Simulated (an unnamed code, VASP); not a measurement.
# Cross-check of HfTeS between VASP and the unnamed code, part 2 of 2

Wanted: the spread between two codes on one cell, functional and k mesh. The cell is taken from a series of runs on this material, whose earlier steps may have relaxed, scaled, displaced or heated it; both programs get it as it stands.

VASP 6.6.1 and the unnamed code.

So far: Set-up; VASP: zone-centre phonons, PBEsol.

### Step 3. The unnamed code: zone-centre phonons, PBEsol

Level of this step: the unnamed code beside VASP: Kohn-Sham DFT, plane waves, PBEsol (unnamed code).

The unnamed code runs on its PAW soft_1 files.

The same cell, functional, mesh and smearing now go to the unnamed code, which takes its cutoff from its data sets.

input.yaml

```yaml
crystal:
  lattice:
    - [3.7343976054, 0.0, 0.0]
    - [-1.8671988027, 3.1694015302, 0.0]
    - [0.0, 0.0, 30.0]
  atoms:
    - { symbol: Hf, position: [-0.0005065336, -0.0010130673, 0.3388914111] }
    - { symbol: S, position: [0.3354866643, 0.6709733285, 0.3829138481] }
    - { symbol: Te, position: [0.6650198694, 0.3300397388, 0.2748614073] }
  periodic: [true, true, false]
kpoints:
  mp_grid: { grid: [15, 15, 1] }
hamiltonian:
  xc: pbesol
  pseudopotentials: { kind: paw, paw: { folder: soft_1 }, xc_functional: pbe }
scf:
  occupations: { method: methfessel_paxton, width: 0.2 }
output:
  eigenvalues: true
phonons:
  method: dfpt
```

Started as:

```
$ dft run input.yaml --threads 8 --pin off --max-ram 16384MiB --backend cpu --events-out ev --progress --plain --runs-dir out
```

Numbers of over 12 decimals in the logs are rounded to 6 here.

What it wrote:

```text
zone centre: on kpoints.mp_grid the ground state, and the responses unless they are solved on pairs of k-points, stand on 64 of the mesh's 225 k-points, reduced under 2 symmetry operations, with k and −k counted as one. Each operation leaves every solved displacement unchanged or reverses it
Engine: dft, aarch64-unknown-linux-gnu
Pseudopotentials: kind: paw
Pseudopotential: Hf, paw, valence charge 26, recommended cutoff 420 eV (normal), soft_1/Hf.paw
Pseudopotential: S, paw, valence charge 6, recommended cutoff 420 eV (normal), soft_1/S.paw
Pseudopotential: Te, paw, valence charge 16, recommended cutoff 420 eV (normal), soft_1/Te.paw
Functional definition: PBEsol
  exchange = pbesol_x
  correlation = pbesol_c
Crystal: 3 atoms, lattice volume = 355.074 Å³
Basis set: ecut = 420 eV, 6945 PW (Γ), exchange–correlation on 50×50×432 points (8 copies of the dense FFT grid, shifted against one another)
Bands: 29, of which v1, the nominal top of the filled ones, is band 24 counted from 1 (23 counted from 0)
Symmetry: 2 space group operations
k-points: 64 of 225 (time reversal used)
Non-local potential: Hf, projectors of the file, l = 0: 3, l = 1: 2, l = 2: 2, l = 3: 3
Non-local potential: S, projectors of the file, l = 0: 2, l = 1: 2, l = 2: 1
Non-local potential: Te, projectors of the file, l = 0: 2, l = 1: 2, l = 2: 2, l = 3: 1
PAW form: soft (Blöchl's): semilocal exchange-correlation on the pseudo side does not see the compensation charge
PAW frozen core: Hf, regenerated for the run's functional, and the local potential with it (the file was generated under x = pbe(κ = 0.804, μ = 0.219515), c = pbe(β = 0.066725))
PAW frozen core: S, regenerated for the run's functional, and the local potential with it (the file was generated under x = pbe(κ = 0.804, μ = 0.219515), c = pbe(β = 0.066725))
PAW frozen core: Te, regenerated for the run's functional, and the local potential with it (the file was generated under x = pbe(κ = 0.804, μ = 0.219515), c = pbe(β = 0.066725))
PAW one-centre angular grid: Hf, 590 points (default); XC on 64 Gauss nodes
PAW one-centre angular grid: S, 110 points (default); XC on 64 Gauss nodes
PAW one-centre angular grid: Te, 590 points (default); XC on 64 Gauss nodes
Initial density: superposition of atomic densities (neutral atoms: chi_scale 0, normalization atom)
Initial wavefunctions: pseudopotential atomic-orbital guess
Functional: x = pbesol(κ = 0.804, μ = 0.123457), c = pbesol(β = 0.046)
SCF iter   1: F=—  HF=-23389.304263 eV  |F-HF|=—  |Δ(HF+E_count)|=         —  Δρ=1.75e-2  dr2=1.69e0  ethr=3.10e-3  ⟨swp⟩=13.4  Hψ=12963  notcnv=0
preconditioner: auto → LDOS  [metal: Δε(μ)=0.021 eV  Ē_g=11.384 eV  σ=0.200 eV  W_gap=0.09  n_scr=22 (ndim 8)  ℏωp=10.8 eV  f_vac=0.760  D(μ)=0.63/eV (n_scr^D=4)  β→1.0]
SCF iter   2: F=—  HF=-23389.334317 eV  |F-HF|=—  |Δ(HF+E_count)|=   3.01e-2  S|Δr|=    0.00e0  Δρ=1.49e-2  dr2=2.15e0  ethr=3.10e-3  ⟨swp⟩=4.2  Hψ=5054  notcnv=0  defer=9
SCF iter   3: F=—  HF=-23388.835451 eV  |F-HF|=—  |Δ(HF+E_count)|=   4.99e-1  S|Δr|=    0.00e0  Δρ=3.13e-3  dr2=3.41e-1  ethr=3.10e-3  ⟨swp⟩=4.1  Hψ=5175  notcnv=0  defer=7
SCF iter   4: F=—  HF=-23388.797477 eV  |F-HF|=—  |Δ(HF+E_count)|=   3.80e-2  S|Δr|=    0.00e0  Δρ=1.45e-3  dr2=1.02e-2  ethr=7.10e-4  ⟨swp⟩=2.6  Hψ=3426  notcnv=0  defer=7
SCF iter   5: F=—  HF=-23388.798162 eV  |F-HF|=—  |Δ(HF+E_count)|=   6.85e-4  S|Δr|=    0.00e0  Δρ=6.30e-4  dr2=1.12e-3  ethr=2.12e-5  ⟨swp⟩=3.1  Hψ=4355  notcnv=0  defer=7
SCF iter   6: F=—  HF=-23388.797229 eV  |F-HF|=—  |Δ(HF+E_count)|=   9.33e-4  S|Δr|=    0.00e0  Δρ=2.06e-4  dr2=1.69e-4  ethr=2.34e-6  ⟨swp⟩=2.9  Hψ=3884  notcnv=0  defer=7
SCF iter   7: F=—  HF=-23388.797240 eV  |F-HF|=—  |Δ(HF+E_count)|=   1.13e-5  S|Δr|=    0.00e0  Δρ=6.41e-5  dr2=3.21e-5  ethr=3.52e-7  ⟨swp⟩=3.0  Hψ=4115  notcnv=0  defer=7
SCF iter   8: F=—  HF=-23388.797248 eV  |F-HF|=—  |Δ(HF+E_count)|=   7.48e-6  S|Δr|=    0.00e0  Δρ=2.52e-5  dr2=2.44e-6  ethr=6.69e-8  ⟨swp⟩=3.1  Hψ=3442  notcnv=0  defer=7
SCF iter   9: F=—  HF=-23388.797329 eV  |F-HF|=—  |Δ(HF+E_count)|=   8.10e-5  S|Δr|=    0.00e0  Δρ=7.79e-6  dr2=1.38e-7  ethr=5.08e-9  ⟨swp⟩=3.0  Hψ=3761  notcnv=0  defer=7
SCF iter  10: F=—  HF=-23388.797329 eV  |F-HF|=—  |Δ(HF+E_count)|=   8.61e-8  S|Δr|=    0.00e0  Δρ=2.94e-6  dr2=2.53e-8  ethr=2.88e-10  ⟨swp⟩=3.2  Hψ=3933  notcnv=0  defer=7
SCF iter  11: F=—  HF=-23388.797329 eV  |F-HF|=—  |Δ(HF+E_count)|=   8.57e-8  S|Δr|=    0.00e0  Δρ=1.23e-6  dr2=4.07e-9  ethr=5.26e-11  ⟨swp⟩=3.1  Hψ=3906  notcnv=0  defer=7
SCF iter  12: F=—  HF=-23388.797329 eV  |F-HF|=—  |Δ(HF+E_count)|=   1.01e-9  S|Δr|=    0.00e0  Δρ=3.67e-7  dr2=4.37e-10  ethr=8.48e-12  ⟨swp⟩=3.0  Hψ=4056  notcnv=0  defer=7
SCF iter  13: F=—  HF=-23388.797329 eV  |F-HF|=—  |Δ(HF+E_count)|=   1.61e-9  S|Δr|=    0.00e0  Δρ=8.24e-8  dr2=2.34e-11  ethr=1.00e-12  ⟨swp⟩=3.0  Hψ=3717  notcnv=0  defer=7
SCF iter  14: F=-23388.797329 eV  HF=-23388.797329 eV  |F-HF|=2.18e-11  |Δ(HF+E_count)|=  9.82e-10  S|Δr|=    0.00e0  Δρ=1.90e-8  dr2=2.36e-12  ethr=1.00e-12  ⟨swp⟩=16.0  Hψ=15146  notcnv=0
SCF 1 converged in 14 iterations: F = -23388.797329 eV  dr2 = 2.36e-12
  greatest PAW one-centre occupation: 0.998 electrons in one spin orbital (limit 2), on the Hf atom at site 0 (counted from 0), in its partial waves of l = 3
DFPT response loops at Γ: preconditioner auto → none (partly filled bands, converged f_vac=0.768); β = 0.50; Broyden in place of MSR1
SCF converged after 14 iterations
Stability not checked: this state was not tested for a lower state beside it, because cold or Methfessel-Paxton smearing, or corrected tetrahedra, fill the levels in a way that the test cannot read (fill_not_monotonic; see scf.lower_state_search)
Free energy (F): -23388.797329 eV
Harris-Foulkes:  -23388.797329 eV  (|F-HF|=2.18e-11)
Internal energy: -23388.799062 eV  (E = F + TS)
E sigma→0 (E₀):  -23388.797762 eV
Entropy (-TS):   0.001734 eV (0.578 meV/atom)
Fermi energy:    -4.716682 eV
--- Per-component energies (eV) ---
  E_band       = -1171.974720
  E_kinetic    = 685.981005
  E_local      = -116528.958716  (includes V_loc(G=0)·N_el)
  E_nonlocal   = 170.636897
  E_hartree    = 57704.256751
  E_xc         = -473.780626
  E_vxc        = -438.657007  (∫ρ·V_xc dr)
  E_paw        = -12763.254852  (= ΣΔE_a)
  E_vpaw       = -469.490367  (= ΣTr[D̂ρ^β])
  E_aug_tail   = 0.000180  (compensation charges beyond the density's cutoff)
  E_ewald      = 47814.632481
  E_core_change = 1.687817  (= ΣΔE_core)
  E_smearing   = 0.001734  (= −TS)
  E_closure    = 0.000000  (closes the sum)
  Σ components = -23388.797329   (vs F -23388.797329, Δ=0.00e0)
--- Band table (eV; the first three rows and the last of 64) ---
  k-point 0: bands = [... 20 lower, -8.2799, -6.9782, -4.3757, -4.2239, -3.9325, -3.7677, -3.2888, -1.2473, ... 1 higher]
  k-point 1: bands = [... 20 lower, -8.3919, -6.8523, -4.8263, -4.6999, -3.6943, -3.5942, -3.0968, -1.0936, ... 1 higher]
  k-point 2: bands = [... 20 lower, -8.3555, -6.6684, -5.7656, -5.1170, -3.8292, -3.1471, -2.8580, -1.1237, ... 1 higher]
  k-point 63: bands = [... 20 lower, -8.5503, -8.1221, -7.1705, -6.7923, -3.7926, -2.8338, -1.9780, -0.9050, ... 1 higher]
--- Phonons (Γ-DFPT): 9 representative perturbations + reference, on 64 of 225 k-points (Σ response iterations 41) ---
  k mesh reduced under 2 symmetry operations, with k and −k counted as one. Each operation leaves every solved displacement unchanged or reverses it
  ASR residual: 3.300e-5 → 0.000e0 eV/Å²; symmetrization residual: 1.493e-5 eV/Å²
  ASR residual per site (eV/Å²): 2.02e-5 3.30e-5 1.84e-5
  Γ frequencies (cm⁻¹): 0.00 0.00 0.00 90.45 90.85 180.72 231.95 232.78 300.37
  non-analytic LO–TO correction: not included (Born effective charges unavailable; polar crystals: no LO–TO splitting at Γ)
```

Elapsed: 2.4 min, on 8 threads of Arm Neoverse V1, shared host; peak memory 2.5 GiB.

### Step 4. Differences

Known differences besides the potentials themselves: the unnamed code cuts the interaction across the vacuum, VASP repeats the sheet without a dipole correction; the data sets hold 48 valence electrons in the unnamed code (on its PAW soft_1 files) and 22 in VASP; the cutoff is 420 eV in the unnamed code and 500 eV in VASP; the unnamed code makes its cores anew for this functional, VASP keeps those of its PBE data sets. Total energies have different zeros and are not compared.

Compared:

```csv
quantity,unnamed code,VASP,difference
optical mode 1 (cm⁻¹),90.5,90.1,+0.41 %
optical mode 2 (cm⁻¹),90.8,90.7,+0.15 %
optical mode 3 (cm⁻¹),180.7,180.9,-0.13 %
optical mode 4 (cm⁻¹),231.9,231.7,+0.11 %
optical mode 5 (cm⁻¹),232.8,232.5,+0.13 %
optical mode 6 (cm⁻¹),300.4,301.1,-0.24 %
```

Modes are paired by rising frequency, not by their patterns, so a pair may set unlike modes beside each other; they are those without the splitting of longitudinal modes. Where the cell holds vacuum, a pressure given here is an average over it and none of the material.

### Step 5. Outcome

| Item | Value |
| --- | --- |
| r.m.s. difference of the optical zone-centre modes, each program's sorted by frequency (zone-centre phonons, PBEsol) | 0.38 cm⁻¹ |

**Reading.** The r.m.s. difference of the optical zone-centre modes, each program's sorted by frequency is 0.38 cm⁻¹ (zone-centre phonons, PBEsol). The data sets hold unlike numbers of valence electrons (48 in the unnamed code and 22 in VASP), so part of the differences may come from the potentials. How closely two codes agree says nothing of how well the functional describes the real material.

[Lines on the potential files, build, host, timing and source positions are cut from VASP's logs without a mark.]

[Logs are printed without paths, hosts, clocks, repeated set-up lines and the standing remarks that a program may print on its own settings, such as how far it seeks lower states.]

[Hosts, paths, dates, database ids (printed as entryN), source tags and the programs' standing remarks are cut or masked in the printed files.]

[VASP runs that did not converge can be left out without a line of their own.]
